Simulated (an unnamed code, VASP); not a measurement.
# Cross-check of LiPbF3 between VASP and the unnamed code, part 2 of 2

One calculation is typed for both programs; each brings its own data sets. How far apart do they land? The cell is generated by rule, not measured, and may not be a known phase. The cell is taken from a series of runs on this material, whose earlier steps may have relaxed, scaled, displaced or heated it; both programs get it as it stands.

VASP 6.6.1 and the unnamed code.

So far: Starting point; VASP: zone-centre phonons, PBE with D3(BJ).

The structure was built from a prototype and need not be the compound's stable phase.

## (3) the unnamed code: zone-centre phonons, PBE with D3(BJ)

Level of this step: the unnamed code beside VASP: Kohn-Sham DFT, plane waves, PBE with D3(BJ) (unnamed code).

The unnamed code runs on its default PAW (the set named soft_2) files.

The same cell, functional and mesh now go to the unnamed code, which takes its cutoff from its data sets.

input.yaml reads:

```yaml
crystal:
  lattice:
    - [4.8706666162, 0.0, 0.0]
    - [0.0, 4.8706666162, 0.0]
    - [0.0, 0.0, 4.8706666162]
  atoms:
    - { symbol: Li, position: [0.0, 0.0, 0.0] }
    - { symbol: Pb, position: [0.5, 0.5, 0.5] }
    - { symbol: F, position: [0.0, 0.5, 0.5] }
    - { symbol: F, position: [0.5, 0.0, 0.5] }
    - { symbol: F, position: [0.5, 0.5, 0.0] }
kpoints:
  mp_grid: { grid: [6, 6, 6] }
hamiltonian:
  xc: pbe
  dispersion: d3bj
scf:
  occupations: { method: fixed }
output:
  eigenvalues: true
phonons:
  method: dfpt
  qmesh: [2, 2, 2]
  temperatures: { t_max: 1000, t_step: 50 }
  qpath:
    path:
      - [[0.0, 0.0, 0.0], [0.0, 0.5, 0.0], [0.5, 0.5, 0.0], [0.0, 0.0, 0.0], [0.5, 0.5, 0.5], [0.0, 0.5, 0.0]]
      - [[0.5, 0.5, 0.5], [0.5, 0.5, 0.0]]
    npoints: 10
  non_analytic_term:
    high_frequency_dielectric_tensor: [[2.627, 0.0, 0.0], [0.0, 2.627, 0.0], [0.0, 0.0, 2.627]]
    born_effective_charges:
      - { species: Li, tensor: [[1.2349, 0.0, 0.0], [0.0, 1.2349, 0.0], [0.0, 0.0, 1.2349]] }
      - { species: Pb, tensor: [[3.0931, 0.0, 0.0], [0.0, 3.0931, 0.0], [0.0, 0.0, 3.0931]] }
      - { species: F, tensor: [[-3.102, 0.0, 0.0], [0.0, -0.613, 0.0], [0.0, 0.0, -0.613]] }
      - { species: F, tensor: [[-0.613, 0.0, 0.0], [0.0, -3.102, 0.0], [0.0, 0.0, -0.613]] }
      - { species: F, tensor: [[-0.613, 0.0, 0.0], [0.0, -0.613, 0.0], [0.0, 0.0, -3.102]] }
    source: "zone-centre run at this cell"
```

Command:

```
> dft run input.yaml --threads 4 --pin off --max-ram 7168MiB --backend cpu --events-out ev --progress --plain --runs-dir out
```

Numbers of over 12 decimals in the logs are rounded to 6 here.

What it wrote:

```text
Engine: dft, aarch64-unknown-linux-gnu
Pseudopotentials: kind: paw
Pseudopotential: Li, paw, valence charge 3, recommended cutoff 420 eV (normal), Li.paw
Pseudopotential: Pb, paw, valence charge 14, recommended cutoff 420 eV (normal), Pb.paw
Pseudopotential: F, paw, valence charge 7, recommended cutoff 420 eV (normal), F.paw
Functional definition: PBE
  parameter kappa = 0.804
  parameter beta = 0.066725
  exchange = pbe_x(kappa = kappa, mu = beta*pi^2/3)
  correlation = pbe_c(beta = beta)
Crystal: 5 atoms, lattice volume = 115.549 Å³
Basis set: ecut = 420 eV, 2301 PW (Γ), exchange–correlation on 72×72×72 points (8 copies of the dense FFT grid, shifted against one another)
Bands: 24, of which v1, the nominal top of the filled ones, is band 19 counted from 1 (18 counted from 0)
Symmetry: 48 space group operations
k-points: 20 of 216
Non-local potential: Li, projectors of the file, l = 0: 3, l = 1: 2, l = 2: 1
Non-local potential: Pb, projectors of the file, l = 0: 2, l = 1: 2, l = 2: 2, l = 3: 2
Non-local potential: F, projectors of the file, l = 0: 2, l = 1: 2, l = 2: 1
PAW form: soft (Blöchl's): semilocal exchange-correlation on the pseudo side does not see the compensation charge
PAW one-centre angular grid: Li, 110 points (default); XC on 64 Gauss nodes
PAW one-centre angular grid: Pb, 590 points (default); XC on 64 Gauss nodes
PAW one-centre angular grid: F, 110 points (default); XC on 64 Gauss nodes
Initial density: superposition of atomic densities (neutral atoms: chi_scale 0, normalization atom), corrected by the library's trained network
Initial wavefunctions: pseudopotential atomic-orbital guess
Functional: x = pbe(κ = 0.804, μ = 0.219515), c = pbe(β = 0.066725)
SCF iter   1: F=—  HF=-14539.078225 eV  |F-HF|=—  |Δ(HF+E_count)|=         —  Δρ=1.53e-3  dr2=2.18e-3  ethr=1.77e-3  ⟨swp⟩=5.0  Hψ=2042  notcnv=0  defer=49
preconditioner: auto → Resta (q_TF=auto, 2.267 Å⁻¹)  ε∞=3.0  [insulator: Δε(μ)=2.133 eV  Ē_g=14.771 eV  n_scr=26 (ndim 8)  ℏωp=20.7 eV  f_vac=0.355  ε∞_Penn≈3.0]
SCF iter   2: F=—  HF=-14539.078348 eV  |F-HF|=—  |Δ(HF+E_count)|=   1.22e-4  Δρ=7.82e-4  dr2=7.47e-4  ethr=5.74e-6  ⟨swp⟩=2.8  Hψ=947  notcnv=0  defer=56
SCF iter   3: F=—  HF=-14539.078751 eV  |F-HF|=—  |Δ(HF+E_count)|=   4.03e-4  Δρ=4.35e-4  dr2=2.35e-4  ethr=1.97e-6  ⟨swp⟩=2.0  Hψ=670  notcnv=0  defer=55
SCF iter   4: F=—  HF=-14539.078866 eV  |F-HF|=—  |Δ(HF+E_count)|=   1.15e-4  Δρ=1.19e-4  dr2=1.54e-5  ethr=6.18e-7  ⟨swp⟩=2.0  Hψ=703  notcnv=0  defer=55
SCF iter   5: F=—  HF=-14539.078887 eV  |F-HF|=—  |Δ(HF+E_count)|=   2.07e-5  Δρ=2.68e-5  dr2=1.59e-6  ethr=4.05e-8  ⟨swp⟩=2.0  Hψ=677  notcnv=0  defer=47
SCF iter   6: F=—  HF=-14539.078891 eV  |F-HF|=—  |Δ(HF+E_count)|=   4.89e-6  Δρ=6.91e-6  dr2=9.93e-8  ethr=4.18e-9  ⟨swp⟩=2.0  Hψ=629  notcnv=0  defer=24
SCF iter   7: F=—  HF=-14539.078892 eV  |F-HF|=—  |Δ(HF+E_count)|=   1.09e-7  Δρ=1.46e-6  dr2=2.59e-9  ethr=2.61e-10  ⟨swp⟩=2.0  Hψ=828  notcnv=0  defer=23
SCF iter   8: F=—  HF=-14539.078892 eV  |F-HF|=—  |Δ(HF+E_count)|=   5.41e-9  Δρ=1.95e-7  dr2=5.22e-11  ethr=6.81e-12  ⟨swp⟩=2.0  Hψ=836  notcnv=0  defer=23
SCF iter   9: F=-14539.078892 eV  HF=-14539.078892 eV  |F-HF|=5.46e-12  |Δ(HF+E_count)|=  1.78e-10  Δρ=4.06e-8  dr2=2.45e-12  ethr=1.00e-12  ⟨swp⟩=11.8  Hψ=2845  notcnv=0
WARN: dispersion: an atom stands within reach of a switch of its C6 between two reference coordination numbers of its element: through that C6 alone, e_disp changes by 0.025 eV or more while the distances to its neighbours run over a stretch of 0.05 Å that contains this geometry (sites counted from 0 in the run's list of atoms or, in a supercell that it derives, in that cell's: here a list of 5) — site 0 (Li): coordination number 0.425 (about 0.36 to 0.49 with every neighbour 0.05 Å farther or nearer), switch near 0.493 between the references 0.000 (weight 0.63) and 0.987 (weight 0.37), e_disp changing by some 0.07 eV. [rest of the remark cut]
SCF 1 converged in 9 iterations: F = -14539.078892 eV  dr2 = 2.45e-12
  greatest PAW one-centre occupation: 1.000 electrons in one spin orbital (limit 2), on the Li atom at site 0 (counted from 0), in its partial waves of l = 0
NSCF: frozen V_eff on 20 k-points
NSCF: frozen V_eff on 64 k-points
DFPT response loops at q = (0, 0, 0) (fractional): preconditioner auto → none (the input reference at scf.mixing.eps_inf says where Resta's filter doesn't serve); β = 0.50; Broyden in place of MSR1
NSCF: frozen V_eff on 128 k-points
DFPT response loops at q = (0, 0, -0.5) (fractional): mixed as the last ones told, above
NSCF: frozen V_eff on 128 k-points
DFPT response loops at q = (0, -0.5, -0.5) (fractional): mixed as the last ones told, above
NSCF: frozen V_eff on 128 k-points
DFPT response loops at q = (-0.5, -0.5, -0.5) (fractional): mixed as the last ones told, above
SCF converged after 9 iterations
Free energy (F): -14539.078892 eV
Harris-Foulkes:  -14539.078892 eV  (|F-HF|=5.46e-12)
Internal energy: -14539.078892 eV  (E = F + TS)
E sigma→0 (E₀):  -14539.078892 eV
Fermi energy:    2.408206 eV
--- Per-component energies (eV) ---
  E_band       = -375.650966
  E_kinetic    = 922.946231
  E_local      = -4120.413899  (includes V_loc(G=0)·N_el)
  E_nonlocal   = 536.771134
  E_hartree    = 1638.048671
  E_xc         = -471.164456
  E_vxc        = -452.831891  (∫ρ·V_xc dr)
  E_paw        = -11023.560499  (= ΣΔE_a)
  E_vpaw       = -538.226155  (= ΣTr[D̂ρ^β])
  E_aug_tail   = 0.006251  (compensation charges beyond the density's cutoff)
  E_ewald      = -2020.934742
  E_disp       = -0.777584  (pairwise vdW)
  E_smearing   = -0.000000  (= −TS)
  E_closure    = -0.000000  (closes the sum)
  Σ components = -14539.078892   (vs F -14539.078892, Δ=0.00e0)
--- Band table (eV; the first three rows and the last of 20) ---
  k-point 0: bands = [... 15 lower, -1.0002, -0.9482, -0.9482, -0.9482, 4.5418, 7.8682, 7.8682, 7.8682, ... 1 higher]
  k-point 1: bands = [... 15 lower, -0.9614, -0.9553, -0.9553, -0.8508, 4.6599, 7.3117, 7.9262, 7.9262, ... 1 higher]
  k-point 2: bands = [... 15 lower, -0.9886, -0.9646, -0.9646, -0.0611, 4.8101, 6.6310, 8.1191, 8.1191, ... 1 higher]
  k-point 19: bands = [... 15 lower, -0.6895, -0.6895, -0.6895, 2.4082, 5.8581, 5.8581, 5.8581, 6.2574, ... 1 higher]
--- Phonons (Γ-DFPT): 4 representative perturbations + reference (Σ response iterations 13) ---
  ASR residual: 1.553e-4 → 0.000e0 eV/Å²; symmetrization residual: 1.974e-6 eV/Å²
  pairwise dispersion correction: d3bj (s6 = 1.0, s8 = 0.7875, a1 = 0.4289, a2_bohr = 4.4407), with the weights of each atom's references fixed at the reference crystal's, and the forces and stress that the weights' published response gives there kept as a pressure on the atom's counted neighbours (hamiltonian.dispersion)
  ASR residual per site (eV/Å²): 1.55e-4 1.46e-5 6.06e-5 6.06e-5 6.06e-5
  Γ frequencies (cm⁻¹): -202.63 -202.63 -202.63 -82.96 -82.96 -82.96 0.00 0.00 0.00 108.11 108.11 108.11 168.97 168.97 168.97
--- Phonons (arbitrary-q DFPT): 4 irreducible q on the 2×2×2 mesh ---
  q = [0.0000, 0.0000, 0.0000] (star 1, of the zone-centre solve; hermiticity 1.04e-6, symmetrization 1.35e-11): -202.63 -202.63 -202.63 -82.96 -82.96 -82.96 -0.00 -0.00 0.00 108.11 108.11 108.11 168.97 168.97 168.97
  q = [0.0000, 0.0000, -0.5000] (star 3, 9 solved perturbations in 504 linear systems a pass and spin channel, the states on 64 of 216 k-point pairs; hermiticity 6.46e-7, symmetrization 1.11e-12): -185.86 -185.86 -79.27 -79.27 -66.18 -23.83 43.29 43.29 82.40 82.40 102.59 148.48 167.57 167.57 392.69
  q = [0.0000, -0.5000, -0.5000] (star 3, 9 solved perturbations in 504 linear systems a pass and spin channel, the states on 64 of 216 k-point pairs; hermiticity 3.22e-7, symmetrization 9.16e-14): -189.83 -189.83 -160.32 -114.45 -47.01 -47.01 38.93 66.34 66.34 136.60 166.85 177.48 177.48 312.30 394.32
  q = [-0.5000, -0.5000, -0.5000] (star 1, 4 solved perturbations in 184 linear systems a pass and spin channel, the states on 64 of 216 k-point pairs; hermiticity 1.51e-7, symmetrization 5.24e-12): -204.88 -204.88 -204.88 -115.43 -115.43 -115.43 111.83 111.83 111.83 193.65 193.65 193.65 312.15 312.15 405.36
  sum rule: each row above includes the acoustic sum rule's correction from the zone centre's row sums; it moved no ω² by more than (2.47 cm⁻¹)²
  mesh force constants: q→R imaginary residual 8.26e-18; ASR residual 1.553e-4 → 0.000e0 eV/Å²; symmetrization residual 7.105e-15 eV/Å²
  interpolated dispersion: 63 rows × 15 modes
  density of states and harmonic sums: on the 14×14×14 q-mesh, interpolated from the force constants of a 2×2×2 supercell (with the dipole–dipole term of supplied tensors)
  largest difference from the sums on the solved wave vectors: F 5.88e-2 eV, S 9.66e-5 and C_V 3.72e-5 eV/K
  zero-point energy: 0.091038 eV/cell   skipped modes (ω ≤ 0): 714, of them read as no rigid motion or as one in doubt: 711 (5.939e0 modes/cell left out, lowest -204.88 cm⁻¹)   left out of the sums: 3.96e-1 of the cell's modes: C_V's classical limit lies that fraction below 3 k_B per atom; for a crystal, a wire or a layer, F and S can be off by more, and a phonons.interpolated_qmesh denser along its periods is the remedy for the sampling
```

Wall time 1.9 min (4 threads of Arm Neoverse V1, shared host); peak memory 0.82 GiB.

The column dr2 measures how far the density is from self-consistency, as an energy; F and HF (Harris–Foulkes) agree once it is small.

## (4) Comparison

Known differences besides the potentials themselves: fixed occupations in the unnamed code, narrow Gaussian smearing in VASP; VASP's run holds the zone centre alone; the cutoff is 420 eV in the unnamed code and 750 eV in VASP; the unnamed code takes the dispersion share of the force constants at frozen C6 weights, VASP differentiates the full forces; VASP uses finite displacements, the unnamed code perturbation theory. Total energies have different zeros and are not compared.

Compared:

```
                                                   quantity  unnamed  VASP  difference
optical mode 1 to 3 (imaginary, printed as negative) (cm⁻¹)  -202.6  -86.8      -115.8
optical mode 4 to 6 (imaginary, printed as negative) (cm⁻¹)   -83.0  -55.6       -27.3
                                 optical mode 7 to 9 (cm⁻¹)   108.1  165.4    -34.64 %
                               optical mode 10 to 12 (cm⁻¹)   169.0  189.1    -10.63 %
```

Modes are paired by rising frequency, not by their patterns, so a pair may set unlike modes beside each other; they are those without the splitting of longitudinal modes.

## (5) What came out

```yaml
r_m_s_difference_of_the_optical_zone_centre_modes_each_program_s_sorted_by_frequency_zone_centre_phonons_pbe_with_d3_bj: 67 cm⁻¹
difference_in_optical_mode_7_to_9_zone_centre_phonons_pbe_with_d3_bj: -34.6 %
```

The r.m.s. difference of the optical zone-centre modes, each program's sorted by frequency is 67 cm⁻¹ (zone-centre phonons, PBE with D3(BJ)). Among the rows given in per cent, the largest difference of the zone-centre phonons, PBE with D3(BJ) pair is in optical mode 7 to 9, -34.6 %. What causes the difference of the zone-centre phonons, PBE with D3(BJ) pair stays open here. How closely two codes agree says nothing of how well the functional describes the real material.

[Lines on the potential files, build, host, timing and source positions are cut from VASP's logs without a mark.]

[Logs are printed without paths, hosts, clocks, repeated set-up lines and the standing remarks that a program may print on its own settings, such as how far it seeks lower states.]

[Hosts, paths, dates, database ids (printed as entryN), source tags and the programs' standing remarks are cut or masked in the printed files.]

[VASP runs that did not converge can be left out without a line of their own.]
